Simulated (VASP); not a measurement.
All values below come from r2SCAN meta-GGA, VASP's PBE PAW potentials (set 64) (plane waves; VASP 6.6.1).

A VASP calculation is set up with these files.

### POSCAR
```
TlBr
4.0739370
  1.0000000754   0.0000000000   0.0000000000
  0.0000000000   1.0000000754   0.0000000000
  0.0000000000   0.0000000000   1.0000000754
Tl Br
1 1
Cartesian
  0.0000000000   0.0000000000   0.0000000000
  0.5000000377   0.5000000377   0.5000000377
```

KPOINTS:
```
Regular mesh
0
gamma
  7 7 7
0 0 0
```

### INCAR
```
# general
SYSTEM   =  TlBr
PREC     =  Accurate
ENCUT    =  520
LREAL    =  .FALSE.
LASPH    =  .TRUE.

# electronic loop
EDIFF    =  1E-7
NELM     =  100
ALGO     =  Normal
LMAXMIX  =  4
LMIXTAU  =  .TRUE.

# smearing
ISMEAR   =  0
SIGMA    =  0.05

# functional
METAGGA  =  R2SCAN

# ions
ISIF     =  2

# output
LWAVE    =  .FALSE.
LCHARG   =  .FALSE.
```

POTCAR, in this order: Tl_d Br (PBE.64 set). Program: vasp_std.

Question: What does the run give for the energy per atom (σ→0), pressure?

Answer: 
energy per atom (σ→0): -34.183 eV/atom
pressure: -1.25 GPa

File OSZICAR:
```
...
DAV:  17    -0.683664762817E+02   -0.30167E-05   -0.10755E-05   572   0.365E-02    0.524E-03
DAV:  18    -0.683664806372E+02   -0.43556E-05   -0.16777E-06   608   0.127E-02    0.324E-03
DAV:  19    -0.683664817899E+02   -0.11527E-05   -0.34058E-06   560   0.223E-02    0.176E-03
DAV:  20    -0.683664836543E+02   -0.18644E-05   -0.84898E-07   572   0.108E-02    0.127E-03
DAV:  21    -0.683664840250E+02   -0.37076E-06   -0.53848E-08   442   0.297E-03    0.188E-03
DAV:  22    -0.683664843949E+02   -0.36985E-06   -0.12881E-07   430   0.429E-03    0.561E-04
DAV:  23    -0.683664844419E+02   -0.47037E-07   -0.28960E-08   286   0.202E-03
   1 F= -.68366484E+02 E0= -.68366484E+02  d E =-.114152E-14
```

The compound is TlBr in the CsCl type structure. This cell is one point of a volume scan, at 1.06 of the reference volume.
